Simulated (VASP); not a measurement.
Given:

```xyz
2
Lattice="0.0000 2.1490 2.1490 2.1490 0.0000 2.1490 2.1490 2.1490 0.0000" Properties=species:S:1:pos:R:3 pbc="T T T"
Nb     0.0000     0.0000     0.0000
N      2.1490     2.1490     2.1490
```

Method: PBE GGA with D3 dispersion (zero damping), VASP's PBE PAW potentials (set 64) (plane waves; VASP). Numerical set-up: 520 eV cut-off, 14×14×14 Γ-centred mesh, first-order Methfessel-Paxton smearing of 0.10 eV, potentials Nb_sv N.

Task: Give the stress tensor in GPa (positive for a compressed cell).

Result: 
```
23.33   0.00   0.00
 0.00  23.33   0.00
 0.00   0.00  23.33
```
The pressure is its mean diagonal, 23.33 GPa.

The compound is NbN in the rock salt structure, the cubic δ form, which competes with hexagonal ones. This cell is one point of a volume scan, at 0.94 of the reference volume. VASP warned that the highest band is occupied, so more bands are needed.
